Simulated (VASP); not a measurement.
# Co4Re5 (Co2/Re5/Co2(111) trilayer) in VASP: single point with PBE

Aim: the single point of Co4Re5 (Co2/Re5/Co2(111) trilayer) with PBE.

Everything below comes from runs of VASP 6.6.1. Logs are shortened: lines on timing, memory, paths and dates and some standing lists are left out, and cuts for length are marked.

### 1 The cell of the first run

The cell holds a slab with vacuum, 9 atoms: a = 2.751 Å, b = 2.751 Å, c = 29.302 Å, α = 90.00°, β = 90.00°, γ = 120.00°.

### 2 Single point, PBE, collinear spin, ferromagnetic start

The input, INCAR:

```
  ALGO = Normal
  EDIFF = 1E-6
  ENCUT = 520
  GGA = PE
  ISIF = 2
  ISMEAR = -1
  ISPIN = 2
  KPAR = 4
  LASPH = T
  LCHARG = T
  LMAXMIX = 4
  LORBIT = 11
  LREAL = F
  LVHAR = T
  LWAVE = F
  MAGMOM = 1.8 1.8 1.8 1.8 0 0 0 0 0
  NBANDS = 50
  NELM = 150
  PREC = Accurate
  SIGMA = 0.05
```

The input, KPOINTS:

```
k-points
0
Gamma
  24 24 1
```

The input, POSCAR:

```
Co4Re5
1.0
    2.7505210000      0.0000000000      0.0000000000
   -1.3752610000      2.3820210000      0.0000000000
    0.0000000000      0.0000000000     29.3022760000
Co Re
4 5
Direct
    0.0000000000      0.0000000000      0.2218260000
    0.6666670000      0.3333330000      0.2795380000
    0.6666670000      0.3333330000      0.7204620000
    0.3333330000      0.6666670000      0.7781740000
    0.3333330000      0.6666670000      0.3467160000
    0.0000000000      0.0000000000      0.4233580000
    0.6666670000      0.3333330000      0.5000000000
    0.3333330000      0.6666670000      0.5766420000
    0.0000000000      0.0000000000      0.6532840000
```

Potentials or basis: VASP PAW PBE potentials, release 64 (Co, Re).

Run with:

```bash
$ cat potpaw_PBE.64/Co/POTCAR potpaw_PBE.64/Re/POTCAR > POTCAR
$ mpirun -np 4 vasp_std > vasp.out
```

OUTCAR:

```text
EDIFF = 1E-6
   ENCUT = 520
   GGA = PE
   ISIF = 2
   ISMEAR = -1
   ISPIN = 2
   LASPH = T
   LORBIT = 11
   LREAL = F
   NELM = 150
   PREC = Accurate

 ion  position               nearest neighbor table
   1  0.000  0.000  0.222-   2 2.32   2 2.32   2 2.32
   2  0.667  0.333  0.280-   1 2.32   1 2.32   1 2.32   5 2.53   5 2.53   5 2.53
   3  0.667  0.333  0.720-   4 2.32   4 2.32   4 2.32   9 2.53   9 2.53   9 2.53
   4  0.333  0.667  0.778-   3 2.32   3 2.32   3 2.32
   5  0.333  0.667  0.347-   2 2.53   2 2.53   2 2.53   6 2.75   6 2.75   6 2.75
   6  0.000  0.000  0.423-   5 2.75   7 2.75   7 2.75   5 2.75   7 2.75   5 2.75
   7  0.667  0.333  0.500-   8 2.75   8 2.75   6 2.75   6 2.75   6 2.75   8 2.75
   8  0.333  0.667  0.577-   7 2.75   7 2.75   9 2.75   9 2.75   9 2.75   7 2.75
   9  0.000  0.000  0.653-   3 2.53   3 2.53   3 2.53   8 2.75   8 2.75   8 2.75

  LATTYP: Found a hexagonal cell.
 ALAT       =     2.7505210000
 C/A-ratio  =    10.6533547644

  Lattice vectors:

 A1 = (   2.7505210000,   0.0000000000,   0.0000000000)
 A2 = (  -1.3752610000,   2.3820210000,   0.0000000000)
 A3 = (   0.0000000000,   0.0000000000,  29.3022760000)

Analysis of symmetry for initial positions (statically):
=====================================================================
 Subroutine PRICEL returns:
 Original cell was already a primitive cell.

 Routine SETGRP: Setting up the symmetry group for a
 hexagonal supercell.

 Subroutine GETGRP returns: Found 12 space group operations
 (whereof  6 operations were pure point group operations)
 out of a pool of 24 trial point group operations.

The static configuration has the point symmetry C_3v.
 The point group associated with its full space group is D_3d.

Analysis of symmetry for dynamics (positions and initial velocities):
=====================================================================
 Subroutine PRICEL returns:
 Original cell was already a primitive cell.

 Routine SETGRP: Setting up the symmetry group for a
 hexagonal supercell.

 Subroutine GETGRP returns: Found 12 space group operations
 (whereof  6 operations were pure point group operations)
 out of a pool of 24 trial point group operations.

The dynamic configuration has the point symmetry C_3v.
 The point group associated with its full space group is D_3d.

Analysis of structural, dynamic, and magnetic symmetry:
=====================================================================
 Subroutine PRICEL returns:
 Original cell was already a primitive cell.

 Routine SETGRP: Setting up the symmetry group for a
 hexagonal supercell.

 Subroutine GETGRP returns: Found 12 space group operations
 (whereof  6 operations were pure point group operations)
 out of a pool of 24 trial point group operations.

The overall configuration has the point symmetry C_3v.
 The point group associated with its full space group is D_3d.

 Subroutine INISYM returns: Found 12 space group operations
 (whereof  6 operations are pure point group operations),
 and found     1 'primitive' translations

----------------------------------------------------------------------------------------

                                     Primitive cell

  volume of cell :     191.9826

  direct lattice vectors                    reciprocal lattice vectors
     2.750521000  0.000000000  0.000000000     0.363567484  0.209905866  0.000000000
    -1.375261000  2.382021000  0.000000000     0.000000000  0.419811580  0.000000000
     0.000000000  0.000000000 29.302276000     0.000000000  0.000000000  0.034127042

  length of vectors
     2.750521000  2.750521198 29.302276000     0.419811610  0.419811580  0.034127042

  position of ions in fractional coordinates (direct lattice)
     0.000000000  0.000000000  0.221826000
     0.666667000  0.333333000  0.279538000
     0.666667000  0.333333000  0.720462000
     0.333333000  0.666667000  0.778174000
     0.333333000  0.666667000  0.346716000
[... 71 lines left out ...]
   number of dos      NEDOS =    301   number of ions     NIONS =      9
   total plane-waves  NPLWV =  89600
   dimension x,y,z NGX =    20 NGY =   20 NGZ =  224
   dimension x,y,z NGXF=    40 NGYF=   40 NGZF=  448
   ions per type =               4   5
   NGX,Y,Z   is equivalent  to a cutoff of  12.09, 12.09, 12.71 a.u.
   NGXF,Y,Z  is equivalent  to a cutoff of  24.18, 24.18, 25.42 a.u.
 SYSTEM =  unknown system
   PREC   = accura    normal or accurate (medium, high low for compatibility)
   ISTART =      0    job   : 0-new  1-cont  2-samecut
   ICHARG =      2    charge: 1-file 2-atom 10-const
   ISPIN  =      2    spin polarized calculation?
   LNONCOLLINEAR =      F non collinear calculations
   LSORBIT =      F    spin-orbit coupling
   LASPH  =      T    aspherical Exc in radial PAW
   ENCUT  =  520.0 eV  38.22 Ry    6.18 a.u.   5.11  5.11 54.48*2*pi/ulx,y,z
   NELM   =    150;   NELMIN=  2; NELMDL= -5     # of ELM steps
   EDIFF  = 0.1E-05   stopping-criterion for ELM
   LREAL  =      F    real-space projection
   EDIFFG = 0.1E-04   stopping-criterion for IOM
   NSW    =      0    number of steps for IOM
   IBRION =     -1    ionic relax: 0-MD 1-quasi-New 2-CG
   NFREE  =      0    steps in history (QN), initial steepest desc. (CG)
   ISIF   =      2    stress and relaxation
   ISYM   =      2    0-nonsym 1-usesym 2-fastsym
   POTIM  = 0.5000    time-step for ionic-motion
   TEBEG  =    0.0;   TEEND  =   0.0 temperature during run
   PSTRESS=    0.0 pullay stress
   NELECT =      71.0000    total number of electrons
   NUPDOWN=      -1.0000    fix difference up-down
   EMIN   =  10.00;   EMAX   =-10.00  energy-range for DOS
   EFERMI =   0.00;   METHOD = LEGACY
   ISMEAR =    -1;   SIGMA  =   0.05  broadening in eV -4-tet -1-fermi 0-gaus
   EFERMI_NEDOS =   21; number of points for ismear=-14 and -15
   IALGO  =     38    algorithm
   IMIX   =      4    mixing-type and parameters
     AMIX     =   0.40;   BMIX     =  1.00
     AMIX_MAG =   1.60;   BMIX_MAG =  1.00
  volume/ion in A,a.u.               =      21.33       143.95
  Fermi-wavevector in a.u.,A,eV,Ry     =   1.175097  2.220611 18.787639  1.380852
  Thomas-Fermi vector in A             =   2.311483
   LORBIT       =     11    0 simple, 1 ext, 2 COOP (PROOUT), +10 PAW based schemes
   GGA     = PE    functional components
   LHFCALC =     F    Hartree Fock is set to
   AEXX    =    0.0000 exact exchange contribution
   IVDW    =     0    specifies the selected vdW correction
   LEPSILON=     F    determine dielectric tensor
   LRPA    =     F    only Hartree local field effects (RPA)
 spin polarized calculation
  energy-cutoff  :      520.00
  volume of cell :      191.98
 maximum number of plane-waves:      5204
   NGX = 11   NGY = 11   NGZ =109

 number of electron      71.0000002 magnetization       6.8658887

 Free energy of the ion-electron system (eV)
  ---------------------------------------------------
  ext. energy  EPLUGINS =         0.00000000
  ---------------------------------------------------
  free energy    TOTEN  =       -86.98160099 eV

  energy without entropy =      -86.90396406  energy(sigma->0) =      -86.94278252

 E-fermi :   3.8265     XC(G=0):  -8.9897

 val. band max:        3.8252665920   @ k =   0.2500  -0.0000   0.0000
 cond. band min:       3.8301103153   @ k =   0.2917   0.2917   0.0000
 fundamental gap:      0.0048437233
 Fermi energy:         3.8264732682

 spin component 1

 k-point     1 :       0.0000    0.0000    0.0000
  band No.  band energies     occupation
      1      -6.0813      1.00000
      2      -5.4766      1.00000
      3      -4.6131      1.00000
      4      -3.7412      1.00000
      5      -3.1689      1.00000
      6      -2.8954      1.00000
[... 1189 lines left out ...]
     46       7.6320      0.00000
     47       7.7327      0.00000

 [... further k-points ...]

 spin component 2

 k-point     1 :       0.0000    0.0000    0.0000
  band No.  band energies     occupation
      1      -6.0711      1.00000
      2      -5.4469      1.00000
      3      -4.5803      1.00000
      4      -3.7090      1.00000
      5      -3.1542      1.00000
      6      -2.8127      1.00000
[... 1189 lines left out ...]
     46       7.6591      0.00000
     47       7.7941      0.00000

 [... further k-points ...]

 [bands above 47 left out]

------------------------ aborting loop because EDIFF is reached ----------------------------------------

  FORCE on cell =-STRESS in cart. coord.  units (eV):
  Direction    XX          YY          ZZ          XY          YZ          ZX
  --------------------------------------------------------------------------------------
  -------------------------------------------------------------------------------------
  Total       -2.3062452     -2.3062451     10.7251105      0.0000005      0.0000000      0.0000000
  in kB      -19.2466064    -19.2466054     89.5056499      0.0000040      0.0000000      0.0000000
  external PRESSURE =      17.0041461 kB  Pullay stress =       0.0000000 kB

 VOLUME and BASIS-vectors are now :
 -----------------------------------------------------------------------------
  energy-cutoff  :      520.00
  volume of cell :      191.98
      direct lattice vectors                 reciprocal lattice vectors
     2.750521000  0.000000000  0.000000000     0.363567484  0.209905866  0.000000000
    -1.375261000  2.382021000  0.000000000     0.000000000  0.419811580  0.000000000
     0.000000000  0.000000000 29.302276000     0.000000000  0.000000000  0.034127042

 POSITION                                       TOTAL-FORCE (eV/Angst)
 -----------------------------------------------------------------------------------
      0.00000      0.00000      6.50001        -0.000000      0.000000     -0.962250
      1.37526      0.79401      8.19110        -0.000000     -0.000000     -0.402245
      1.37526      0.79401     21.11118         0.000000      0.000000      0.402245
     -0.00000      1.58801     22.80227         0.000000     -0.000000      0.962250
     -0.00000      1.58801     10.15957         0.000000      0.000000      1.195378
      0.00000      0.00000     12.40535        -0.000000      0.000000     -0.126109
      1.37526      0.79401     14.65114         0.000000      0.000000     -0.000000
     -0.00000      1.58801     16.89692         0.000000      0.000000      0.126109
      0.00000      0.00000     19.14271        -0.000000      0.000000     -1.195378
 -----------------------------------------------------------------------------------
    total drift:                                0.000007     -0.000004     -0.000203

  FREE ENERGIE OF THE ION-ELECTRON SYSTEM (eV)
  ---------------------------------------------------
  free  energy   TOTEN  =       -86.9816009868 eV

  energy  without entropy=      -86.9039640597  energy(sigma->0) =      -86.94278252

 total charge

# of ion       s       p       d       tot
------------------------------------------
    1        0.464   0.340   7.213   8.017
    2        0.493   0.546   7.282   8.320
    3        0.493   0.546   7.282   8.320
    4        0.464   0.340   7.213   8.017
    5        0.640   0.667   4.838   6.144
    6        0.625   0.679   4.845   6.150
    7        0.626   0.682   4.838   6.147
    8        0.625   0.679   4.845   6.150
    9        0.640   0.667   4.838   6.144
--------------------------------------------------
tot          5.072   5.145  53.194  63.411

 magnetization (x)

# of ion       s       p       d       tot
------------------------------------------
    1       -0.001  -0.025   1.927   1.901
    2        0.001  -0.025   1.554   1.530
    3        0.001  -0.025   1.554   1.530
    4       -0.001  -0.025   1.927   1.901
    5       -0.003  -0.002   0.004  -0.000
    6       -0.000   0.002   0.029   0.030
    7       -0.001  -0.002  -0.023  -0.026
    8       -0.000   0.002   0.029   0.030
    9       -0.003  -0.002   0.004  -0.000
--------------------------------------------------
tot         -0.006  -0.100   7.002   6.896
```

Wall time 20 min (4 MPI ranks of AMD EPYC 9R45 (Zen 5), shared host); peak memory 0.93 GiB.

What came out:

```yaml
Free_energy: -86.9816 eV
Largest_force: 1.195 eV/Å
Net_moment: 6.87 μB per cell
Site_moments: Co +1.90, +1.53; Re -0.00, +0.03, -0.03 μB
Valence_electrons_inside_the_program's_atomic_spheres: Co 8.02, 8.32; Re 6.14, 6.15
```

Forces in eV/Å, atoms in the order of the input:
```
Co   0.000  0.000 -0.962
Co   0.000  0.000 -0.402
Co   0.000  0.000  0.402
Co   0.000  0.000  0.962
Re   0.000  0.000  1.195
Re   0.000  0.000 -0.126
Re   0.000  0.000  0.000
Re   0.000  0.000  0.126
Re   0.000  0.000 -1.195
```

Caveat: spin-orbit coupling is left out, which moves the levels of the heavy elements.
